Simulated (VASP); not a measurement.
# A VASP study of Ca3FeRhO6 (PBEsol + U): structure first, properties next, part 5 of 9

Wanted: the relaxed cell of Ca3FeRhO6 and its properties. The start is a cell from a database of measured crystal structures.

VASP 6.6.1; PBEsol, DFT+U (Fe d 3 eV, Rh d 3 eV), spin-polarised from a ferromagnetic start; plane waves and PAW (Ca_sv, Fe, Rh_pv, O).

Still holding for the runs below: The magnetic state follows from one typed start and may not be the lowest.

So far, gap on the k-mesh (eV): step 2 (full relaxation (PBEsol + U)) 1.33; step 3 (second relaxation) 1.33. The relaxed cell has a = 9.106, c = 10.707 Å (conventional setting).

## (4) Density, ELF and potential (PBEsol + U) (continued)

ELF of up spins in the ac plane at fractional y = 0.099, with atoms of Ca and O within 0.2 Å of it. It is the smooth field of the valence electrons, not physical close to the nuclei.

Ten even steps from '0' (0.02) to '9' (0.84), each cell a mean:
```
322100000169998335
422101452069998424
211017887238998312
110048768515884100
111058768601320000
011028888300001321
000003542000002441
000000001354101220
110000037887400001
862000158998401478
984111148997303899
894111115764104995
872111101221004897
731112210000002578
221135541000000122
442136752013431134
332124530048984246
```
Columns run along a (6.4 Å), rows up along c (6.4 Å). Atoms in or near the plane, at fractional coordinates: Ca at (0.38, 0.75), O at (0.96, 0.30).

Electrostatic potential energy in the ac plane at fractional y = 0.099, with atoms of Ca and O within 0.2 Å of it. With pseudopotentials it is smooth inside the atoms' cores, unlike the true potential.

Ten even steps from '_' (-41 eV) to '@' (3 eV), each cell a mean:
```
__::##@@@@@@@@@@@@@@@@%%----%%%%++..
++**%%@@@@%%##**##%%@@**____##@@%%**
%%@@@@@@%%++====++##%%%%++++%%@@@@%%
@@@@@@%%##==::..--**%%@@@@@@@@@@@@@@
@@@@@@%%##==....--**%%@@@@@@@@%%%%%%
@@@@@@@@##++====++##@@@@@@@@%%####%%
@@@@@@@@%%########@@@@@@@@%%%%####%%
@@@@@@@@@@@@@@@@@@@@@@@@@@@@%%##%%%%
@@@@@@@@@@@@@@@@@@@@@@@@@@@@@@@@@@@@
@@@@@@@@@@@@@@@@@@##%%@@@@@@@@@@@@%%
--%%@@@@%%@@@@@@@@##%%@@@@@@@@@@++..
__**@@%%%%%%@@@@@@@@@@@@@@@@@@%%..__
::##%%%%####%%@@@@@@@@@@@@@@@@%%--__
##%%%%%%##%%@@@@@@@@@@@@@@@@@@@@%%**
**##%%%%%%%%@@@@@@@@@@@@@@@@@@@@%%##
..--##@@@@@@@@@@@@@@@@@@@@@@@@@@**--
__..**@@@@@@@@@@@@@@@@@@@@@@@@%%==__
```
Columns run along a (6.4 Å; values clipped at the 3rd and 97th percentile), rows up along c (6.4 Å). Atoms in or near the plane, at fractional coordinates: Ca at (0.38, 0.75), O at (0.96, 0.30).

In this run the pressure is -0.05 GPa, small enough to go on.

## (5) Band structure (PBEsol + U)

The mesh alone shows little of the dispersion and can miss band extrema, so KPOINTS_OPT adds a path through the symmetry points after the self-consistent cycle.

INCAR reads:

```
SYSTEM = Ca3FeRhO6
PREC = Accurate
ENCUT = 520
EDIFF = 1E-06
NELM = 100
ISMEAR = 0
SIGMA = 0.05
LREAL = Auto
ALGO = Fast
GGA = PS
NBANDS = 154
ISPIN = 2
MAGMOM = 0.006 0.006 0.006 0.006 0.006 0.006 4.072 4.072 0.079 0.079 0.111 0.111 0.111 0.111 0.111 0.111 0.111 0.111 0.111 0.111 0.111 0.111
LDAU = .TRUE.
LDAUTYPE = 2
LDAUL = -1 2 2 -1
LDAUU = 0 3 3 0
LDAUJ = 0 0 0 0
LDAUPRINT = 1
LASPH = .TRUE.
LMAXMIX = 4
LORBIT = 11
LWAVE = .FALSE.
LCHARG = .FALSE.
KPAR = 8
```

POSCAR reads:

```
Ca3FeRhO6
1.0
    4.5530437484      2.6287010338      3.5690670341
   -4.5530437484      2.6287010338      3.5690670341
    0.0000000000     -5.2574020675      3.5690670341
Ca Fe Rh O
6 2 2 12
Direct
    0.6187243910      0.8812756090      0.2500000000
    0.2500000000      0.6187243910      0.8812756090
    0.8812756090      0.2500000000      0.6187243910
    0.3812756090      0.1187243910      0.7500000000
    0.7500000000      0.3812756090      0.1187243910
    0.1187243910      0.7500000000      0.3812756090
    0.2500000000      0.2500000000      0.2500000000
    0.7500000000      0.7500000000      0.7500000000
    0.0000000000      0.0000000000      0.0000000000
    0.5000000000      0.5000000000      0.5000000000
    0.2992439191      0.9623634048      0.0994323076
    0.0994323076      0.2992439191      0.9623634048
    0.9623634048      0.0994323076      0.2992439191
    0.4005676924      0.5376365952      0.2007560809
    0.5376365952      0.2007560809      0.4005676924
    0.2007560809      0.4005676924      0.5376365952
    0.7007560809      0.0376365952      0.9005676924
    0.9005676924      0.7007560809      0.0376365952
    0.0376365952      0.9005676924      0.7007560809
    0.5994323076      0.4623634048      0.7992439191
    0.4623634048      0.7992439191      0.5994323076
    0.7992439191      0.5994323076      0.4623634048
```

KPOINTS reads:

```
Automatic mesh
0
Gamma
4 4 4
0 0 0
```

KPOINTS_OPT reads:

```
Line mode
12
Line-mode
Reciprocal
  0.00000000   0.00000000   0.00000000 GAMMA
  0.48695263  -0.51304737   0.48695263 P

  0.48695263  -0.51304737   0.48695263 P
  0.50000000  -0.50000000   0.50000000 Z

  0.50000000  -0.50000000   0.50000000 Z
  0.47390526   0.47390526   0.47390526 Q

  0.47390526   0.47390526   0.47390526 Q
  0.00000000   0.00000000   0.00000000 GAMMA

  0.00000000   0.00000000   0.00000000 GAMMA
  0.50000000  -0.50000000   0.00000000 F

  0.50000000  -0.50000000   0.00000000 F
  0.51304737  -0.48695263  -0.48695263 P1

  0.51304737  -0.48695263  -0.48695263 P1
  0.52609474  -0.47390526  -0.47390526 Q1

  0.52609474  -0.47390526  -0.47390526 Q1
  0.50000000   0.00000000   0.00000000 L

  0.50000000   0.00000000   0.00000000 L
  0.50000000  -0.50000000   0.50000000 Z
```

Potentials, in the order of the species: Ca_sv, Fe, Rh_pv and O (PBE family, release 64).

Started as:

```bash
$ mpirun -np 8 vasp_std
```

Output:

```text
[... set-up lines as in an earlier step ...]
 entering main loop
       N       E                     dE             d eps       ncg     rms          rms(c)
DAV:   1     0.221958623904E+04    0.22196E+04   -0.82480E+04  8040   0.124E+03
DAV:   2     0.814874109074E+02   -0.21381E+04   -0.19539E+04  8112   0.404E+02
DAV:   3    -0.161419168335E+03   -0.24291E+03   -0.22564E+03  8940   0.140E+02
DAV:   4    -0.176435010899E+03   -0.15016E+02   -0.14686E+02 11624   0.343E+01
DAV:   5    -0.177522843238E+03   -0.10878E+01   -0.10801E+01 13232   0.746E+00    0.562E+01
RMM:   6    -0.154580620858E+03    0.22942E+02   -0.11506E+02 10104   0.286E+01    0.767E+01
RMM:   7    -0.150209299479E+03    0.43713E+01   -0.19289E+01  9338   0.132E+01    0.305E+01
RMM:   8    -0.149743529555E+03    0.46577E+00   -0.28247E+00 10753   0.448E+00    0.197E+01
RMM:   9    -0.149910039049E+03   -0.16651E+00   -0.14316E+00 10958   0.286E+00    0.105E+01
RMM:  10    -0.149707857607E+03    0.20218E+00   -0.53062E-01 11339   0.230E+00    0.234E+00
RMM:  11    -0.149674484891E+03    0.33373E-01   -0.12822E-01 11882   0.937E-01    0.868E-01
RMM:  12    -0.149679410469E+03   -0.49256E-02   -0.24635E-02 13292   0.385E-01    0.384E-01
RMM:  13    -0.149681534566E+03   -0.21241E-02   -0.84671E-03 14248   0.199E-01    0.280E-01
RMM:  14    -0.149682103322E+03   -0.56876E-03   -0.24853E-03 14484   0.108E-01    0.109E-01
RMM:  15    -0.149682263839E+03   -0.16052E-03   -0.81036E-04 15157   0.586E-02    0.493E-02
WARNING in EDDRMM: call to ZHEGV failed, returncode =   8  4    115
RMM:  16    -0.149682299972E+03   -0.36134E-04   -0.28657E-04 15378   0.361E-02    0.269E-02
RMM:  17    -0.149682315886E+03   -0.15914E-04   -0.10311E-04 15293   0.204E-02    0.223E-02
RMM:  18    -0.149682322641E+03   -0.67554E-05   -0.37937E-05 14757   0.138E-02    0.682E-03
RMM:  19    -0.149682324807E+03   -0.21653E-05   -0.15472E-05 13752   0.858E-03    0.481E-03
RMM:  20    -0.149682326138E+03   -0.13310E-05   -0.66217E-06 11351   0.525E-03    0.226E-03
WARNING in EDDRMM: call to ZHEGV failed, returncode =   6  3    129
RMM:  21    -0.149682326948E+03   -0.81007E-06   -0.31403E-06  9267   0.359E-03
   1 F= -.14968233E+03 E0= -.14968233E+03  d E =-.442562E-21  mag=    10.0000
 Start KPOINTS_OPT (optional k-point list driver)
k-point batch [1-13\108]
       N       E                     dE             ncg
DAV:   1     0.902675894774E+04   -0.25023E+05     8024
DAV:   2    -0.177604450252E+05   -0.26787E+05     8072
DAV:   3    -0.208735894380E+05   -0.31131E+04     9278
DAV:   4    -0.210673805127E+05   -0.19379E+03    11128
DAV:   5    -0.210820995588E+05   -0.14719E+02    12616
DAV:   6    -0.210823119647E+05   -0.21241E+00    10664
DAV:   7    -0.210823166858E+05   -0.47210E-02    11656
DAV:   8    -0.210823167760E+05   -0.90234E-04    10984
DAV:   9    -0.210823167780E+05   -0.20116E-05     8480
DAV:  10    -0.210823167782E+05   -0.14611E-06     6312
[...]
k-point batch [105-108\108]
       N       E                     dE             ncg
DAV:   1     0.312018897066E+05   -0.14430E+05     2488
DAV:   2     0.229348686592E+05   -0.82670E+04     2496
DAV:   3     0.219809387091E+05   -0.95393E+03     2832
DAV:   4     0.219190293537E+05   -0.61909E+02     3296
DAV:   5     0.219137992967E+05   -0.52301E+01     4064
DAV:   6     0.219137396425E+05   -0.59654E-01     3216
DAV:   7     0.219137385207E+05   -0.11218E-02     3696
DAV:   8     0.219137385020E+05   -0.18692E-04     3360
DAV:   9     0.219137385016E+05   -0.41690E-06     2568
```

It took 22 min on 8 MPI ranks of Intel Xeon 6975P-C (Granite Rapids), shared host; peak memory 11 GiB.

From OUTCAR (step 5):

```text
   k-points           NKPTS =     13   k-points in BZ     NKDIM =     13   number of bands    NBANDS=    154

   NELECT =     178.0000    total number of electrons

atom =   7  type =  2  l = 2

 onsite density matrix

spin component  1

  0.9769  0.0000 -0.0000 -0.0088 -0.0000
  0.0000  1.0177  0.0000  0.0000 -0.0088
 -0.0000  0.0000  0.9788 -0.0000 -0.0000
 -0.0088  0.0000 -0.0000  1.0177 -0.0000
 -0.0000 -0.0088 -0.0000 -0.0000  0.9769

spin component  2

  0.1345 -0.0000  0.0000 -0.0257  0.0000
 -0.0000  0.2717 -0.0000 -0.0000 -0.0257
  0.0000 -0.0000  0.1209  0.0000 -0.0000
 -0.0257 -0.0000  0.0000  0.2717  0.0000
  0.0000 -0.0257 -0.0000  0.0000  0.1345

 occupancies and eigenvectors

  o =  0.1209  v =  0.0000  0.0000  0.0000  0.0000  0.0000  0.0000 -0.0000 -1.0000 -0.0000 -0.0000      0.0000  0.0000  0.0000  0.0000  0.0000  0.0000  0.0000  0.0000  0.0000  0.0000
  o =  0.1298  v =  0.0000  0.0000  0.0000  0.0000  0.0000  0.0000 -0.1783  0.0000 -0.0000 -0.9840      0.0000  0.0000  0.0000  0.0000  0.0000  0.0000  0.0000  0.0000  0.0000  0.0000
  o =  0.1298  v =  0.0000  0.0000  0.0000  0.0000  0.0000 -0.9840  0.0000  0.0000 -0.1783  0.0000      0.0000  0.0000  0.0000  0.0000  0.0000  0.0000  0.0000  0.0000  0.0000  0.0000
  o =  0.2763  v =  0.0000  0.0000  0.0000  0.0000  0.0000  0.1783  0.0000  0.0000 -0.9840  0.0000      0.0000  0.0000  0.0000  0.0000  0.0000  0.0000  0.0000  0.0000  0.0000  0.0000
  o =  0.2763  v =  0.0000  0.0000  0.0000  0.0000  0.0000  0.0000 -0.9840  0.0000  0.0000  0.1783      0.0000  0.0000  0.0000  0.0000  0.0000  0.0000  0.0000  0.0000  0.0000  0.0000
  o =  0.9751  v =  0.0000  0.2021  0.0000  0.0000  0.9794  0.0000  0.0000  0.0000  0.0000  0.0000      0.0000  0.0000  0.0000  0.0000  0.0000  0.0000  0.0000  0.0000  0.0000  0.0000
  o =  0.9751  v = -0.9794  0.0000 -0.0000 -0.2021 -0.0000  0.0000  0.0000  0.0000  0.0000  0.0000      0.0000  0.0000  0.0000  0.0000  0.0000  0.0000  0.0000  0.0000  0.0000  0.0000
  o =  0.9788  v =  0.0000 -0.0000  1.0000 -0.0000 -0.0000  0.0000  0.0000  0.0000  0.0000  0.0000      0.0000  0.0000  0.0000  0.0000  0.0000  0.0000  0.0000  0.0000  0.0000  0.0000
  o =  1.0195  v = -0.2021 -0.0000  0.0000  0.9794  0.0000  0.0000  0.0000  0.0000  0.0000  0.0000      0.0000  0.0000  0.0000  0.0000  0.0000  0.0000  0.0000  0.0000  0.0000  0.0000
  o =  1.0195  v =  0.0000 -0.9794 -0.0000 -0.0000  0.2021  0.0000  0.0000  0.0000  0.0000  0.0000      0.0000  0.0000  0.0000  0.0000  0.0000  0.0000  0.0000  0.0000  0.0000  0.0000

atom =   8  type =  2  l = 2

 onsite density matrix

spin component  1

  0.9769  0.0000 -0.0000 -0.0088  0.0000
  0.0000  1.0177  0.0000  0.0000 -0.0088
 -0.0000  0.0000  0.9788 -0.0000 -0.0000
 -0.0088  0.0000 -0.0000  1.0177 -0.0000
  0.0000 -0.0088 -0.0000 -0.0000  0.9769

spin component  2

  0.1345 -0.0000  0.0000 -0.0257 -0.0000
 -0.0000  0.2717 -0.0000 -0.0000 -0.0257
  0.0000 -0.0000  0.1209  0.0000 -0.0000
 -0.0257 -0.0000  0.0000  0.2717  0.0000
 -0.0000 -0.0257 -0.0000  0.0000  0.1345

 occupancies and eigenvectors

  o =  0.1209  v =  0.0000  0.0000  0.0000  0.0000  0.0000  0.0000 -0.0000 -1.0000 -0.0000 -0.0000      0.0000  0.0000  0.0000  0.0000  0.0000  0.0000  0.0000  0.0000  0.0000  0.0000
  o =  0.1298  v =  0.0000  0.0000  0.0000  0.0000  0.0000  0.0000  0.1783 -0.0000 -0.0000  0.9840      0.0000  0.0000  0.0000  0.0000  0.0000  0.0000  0.0000  0.0000  0.0000  0.0000
  o =  0.1298  v =  0.0000  0.0000  0.0000  0.0000  0.0000 -0.9840  0.0000  0.0000 -0.1783 -0.0000      0.0000  0.0000  0.0000  0.0000  0.0000  0.0000  0.0000  0.0000  0.0000  0.0000
  o =  0.2763  v =  0.0000  0.0000  0.0000  0.0000  0.0000  0.1783  0.0000  0.0000 -0.9840 -0.0000      0.0000  0.0000  0.0000  0.0000  0.0000  0.0000  0.0000  0.0000  0.0000  0.0000
  o =  0.2763  v =  0.0000  0.0000  0.0000  0.0000  0.0000  0.0000 -0.9840  0.0000  0.0000  0.1783      0.0000  0.0000  0.0000  0.0000  0.0000  0.0000  0.0000  0.0000  0.0000  0.0000
[...]
o =  0.8689  v =  0.0000  0.0000  0.0000  0.0000  0.0000  0.0000 -0.0000  1.0000  0.0000  0.0000      0.0000  0.0000  0.0000  0.0000  0.0000  0.0000  0.0000  0.0000  0.0000  0.0000
  o =  0.9054  v =  0.0000  0.0000  0.0000  0.0000  0.0000 -0.6888  0.3348  0.0000  0.4322  0.4760      0.0000  0.0000  0.0000  0.0000  0.0000  0.0000  0.0000  0.0000  0.0000  0.0000
  o =  0.9054  v =  0.0000  0.0000  0.0000  0.0000  0.0000  0.4760 -0.4322 -0.0000  0.3348  0.6888      0.0000  0.0000  0.0000  0.0000  0.0000  0.0000  0.0000  0.0000  0.0000  0.0000
  o =  0.9210  v = -0.6990  0.3214 -0.0000  0.4161  0.4847  0.0000  0.0000  0.0000  0.0000  0.0000      0.0000  0.0000  0.0000  0.0000  0.0000  0.0000  0.0000  0.0000  0.0000  0.0000
  o =  0.9210  v =  0.4847 -0.4161  0.0000  0.3214  0.6990  0.0000  0.0000  0.0000  0.0000  0.0000      0.0000  0.0000  0.0000  0.0000  0.0000  0.0000  0.0000  0.0000  0.0000  0.0000
  o =  0.9324  v = -0.0000  0.0000  1.0000 -0.0000 -0.0000  0.0000  0.0000  0.0000  0.0000  0.0000      0.0000  0.0000  0.0000  0.0000  0.0000  0.0000  0.0000  0.0000  0.0000  0.0000

 E-fermi :   5.0256

 spin component 1
 k-point     1 :       0.0000    0.0000    0.0000
  band No.  band energies     occupation
    ...
     90       3.5252      1.00000
     91       3.5338      1.00000
     92       4.3927      1.00000
     93       4.5737      1.00000
     94       4.5737      1.00000
     95       7.7114      0.00000
     96       7.7114      0.00000
     97       7.8124      0.00000
     98       7.8124      0.00000
     99       8.2586      0.00000
    ...

 k-point     2 :       0.2500    0.0000   -0.0000
  band No.  band energies     occupation
    ...
     90       3.8936      1.00000
     91       3.9980      1.00000
     92       4.2955      1.00000
     93       4.5099      1.00000
     94       4.5139      1.00000
     95       7.7328      0.00000
     96       7.7419      0.00000
     97       7.8228      0.00000
     98       7.8530      0.00000
     99       8.7190      0.00000
    ...

  Total       -0.0486629     -0.0486629     -0.1157913      0.0000000     -0.0000000      0.0000000
  in kB       -0.3042002     -0.3042002     -0.7238317      0.0000000     -0.0000000      0.0000000
  external PRESSURE =      -0.4440773 kB  Pullay stress =       0.0000000 kB

 POSITION                                       TOTAL-FORCE (eV/Angst)
 -----------------------------------------------------------------------------------
     -1.19541      2.62870      6.24587        -0.002700      0.000000     -0.000000
     -1.67882     -2.34960      6.24587         0.001350     -0.002338     -0.000000
      2.87423     -0.27910      6.24587         0.001350      0.002338     -0.000000
      1.19541     -2.62870      4.46133         0.002700      0.000000     -0.000000
      1.67882      2.34960      4.46133        -0.001350      0.002338     -0.000000
     -2.87423      0.27910      4.46133        -0.001350     -0.002338     -0.000000
      0.00000      0.00000      2.67680         0.000000      0.000000     -0.000000
      0.00000      0.00000      8.03040        -0.000000      0.000000     -0.000000
      0.00000      0.00000      0.00000        -0.000000      0.000000     -0.000000
      0.00000      0.00000      5.35360         0.000000      0.000000     -0.000000
     -3.01921      2.79363      4.85764         0.003237     -0.005812     -0.001068
     -0.90975     -4.01153      4.85764         0.003415      0.005709     -0.001068
      3.92896      1.21790      4.85764        -0.006652      0.000103     -0.001068
     -0.62408      1.41080      4.06503        -0.006652     -0.000103      0.001068
      1.53383     -0.16493      4.06503         0.003237      0.005812      0.001068
     -0.90975     -1.24587      4.06503         0.003415     -0.005709      0.001068
      3.01921     -2.79363      5.84956        -0.003237      0.005812      0.001068
      0.90975      4.01153      5.84956        -0.003415     -0.005709      0.001068
     -3.92896     -1.21790      5.84956         0.006652     -0.000103      0.001068
      0.62408     -1.41080      6.64218         0.006652      0.000103     -0.001068
     -1.53383      0.16493      6.64218        -0.003237     -0.005812     -0.001068
      0.90975      1.24587      6.64218        -0.003415      0.005709     -0.001068
 -----------------------------------------------------------------------------------
    total drift:                                0.000000     -0.000000      0.000000

  FREE ENERGIE OF THE ION-ELECTRON SYSTEM (eV)
  ---------------------------------------------------
  free  energy   TOTEN  =      -149.6823269477 eV

  energy  without entropy=     -149.6823269477  energy(sigma->0) =     -149.68232695

[... 10 parts as in an earlier step ...]

[... 12 further parts left out ...]
```

Spin-orbit coupling is off here; it would split degenerate levels.

Numbers from this step:

```
SCF cycles                        : 21
bands                             : 154
Fermi energy                      : 5.026 eV
pressure                          : -0.04441 GPa
least gap on mesh and path        : 1.327 eV
least direct gap on mesh and path : 1.329 eV
```

Spin up. The electronic bands at the labelled points (eV, zero at the valence-band top; v1 is the highest filled band, c1 the lowest empty one):

| point | v4 | v3 | v2 | v1 | c1 | c2 | c3 | c4 |
| --- | --- | --- | --- | --- | --- | --- | --- | --- |
| Γ | -1.17 | -0.31 | -0.13 | -0.13 | 3.01 | 3.01 | 3.11 | 3.11 |
| 0.55 of the way | -0.57 | -0.55 | -0.33 | -0.13 | 3.11 | 3.13 | 3.25 | 3.26 |
| P | -0.41 | -0.41 | -0.37 | -0.37 | 3.29 | 3.29 | 3.32 | 3.32 |
| 0.55 of the way | -0.40 | -0.40 | -0.38 | -0.38 | 3.30 | 3.30 | 3.31 | 3.31 |
| Z | -0.39 | -0.39 | -0.39 | -0.39 | 3.30 | 3.30 | 3.30 | 3.30 |
| 0.55 of the way | -0.71 | -0.48 | -0.31 | 0.00 | 3.07 | 3.09 | 3.33 | 3.40 |
| Q | -0.43 | -0.43 | -0.35 | -0.35 | 3.27 | 3.27 | 3.33 | 3.33 |
| 0.55 of the way | -0.45 | -0.45 | -0.31 | -0.31 | 3.08 | 3.08 | 3.21 | 3.21 |
| Γ | -1.17 | -0.31 | -0.13 | -0.13 | 3.01 | 3.01 | 3.11 | 3.11 |
| 0.55 of the way | -0.69 | -0.46 | -0.25 | -0.05 | 3.04 | 3.05 | 3.22 | 3.27 |
| F | -0.72 | -0.48 | -0.31 | 0.00 | 3.06 | 3.09 | 3.33 | 3.40 |
| 0.45 of the way | -0.67 | -0.46 | -0.33 | -0.12 | 3.14 | 3.16 | 3.34 | 3.38 |
| P1 | -0.41 | -0.41 | -0.37 | -0.37 | 3.29 | 3.29 | 3.32 | 3.32 |
| 0.45 of the way | -0.42 | -0.42 | -0.36 | -0.36 | 3.28 | 3.28 | 3.32 | 3.32 |
| Q1 | -0.43 | -0.43 | -0.35 | -0.35 | 3.27 | 3.27 | 3.33 | 3.33 |
| 0.55 of the way | -0.57 | -0.56 | -0.21 | -0.14 | 3.08 | 3.08 | 3.28 | 3.33 |
| L | -0.43 | -0.43 | -0.31 | -0.31 | 3.05 | 3.05 | 3.17 | 3.17 |
| 0.45 of the way | -0.52 | -0.52 | -0.28 | -0.28 | 3.16 | 3.16 | 3.24 | 3.24 |
| Z | -0.39 | -0.39 | -0.39 | -0.39 | 3.30 | 3.30 | 3.30 | 3.30 |

Of the projections kept (Ca, Fe, Rh, O), the largest for each band there; the rest of the weight can lie on other orbitals:

| point | v4 | v3 | v2 | v1 | c1 | c2 | c3 | c4 |
| --- | --- | --- | --- | --- | --- | --- | --- | --- |
| Γ | Rh 0.73 | Rh 0.54 | O 0.47 | O 0.47 | Rh 0.66 | Rh 0.66 | Rh 0.63 | Rh 0.63 |
| P | Rh 0.52 | Rh 0.52 | Rh 0.51 | Rh 0.51 | Rh 0.60 | Rh 0.60 | Rh 0.59 | Rh 0.59 |
| Z | Rh 0.51 | Rh 0.51 | Rh 0.51 | Rh 0.51 | Rh 0.60 | Rh 0.60 | Rh 0.60 | Rh 0.60 |
| Q | Rh 0.52 | Rh 0.52 | Rh 0.50 | Rh 0.50 | Rh 0.60 | Rh 0.60 | Rh 0.59 | Rh 0.59 |
| Γ | Rh 0.73 | Rh 0.54 | O 0.47 | O 0.47 | Rh 0.66 | Rh 0.66 | Rh 0.63 | Rh 0.63 |
| F | Rh 0.63 | Rh 0.53 | Rh 0.49 | O 0.50 | Rh 0.64 | Rh 0.63 | Rh 0.59 | Rh 0.58 |

(Continued in part 6 of 9.)

[Lines on the potential files, build, host, timing and source positions are cut from VASP's logs without a mark.]

[Logs are printed without paths, hosts, clocks, repeated set-up lines and the standing remarks that a program may print on its own settings, such as how far it seeks lower states.]

[Hosts, paths, dates, database ids (printed as entryN), source tags and the programs' standing remarks are cut or masked in the printed files.]

[A measured line is paired with the nearest computed mode of its activity, which favours agreement.]

[In band tables of VASP the shares of atoms and orbitals are scaled to a sum of 1 inside the atoms' spheres.]
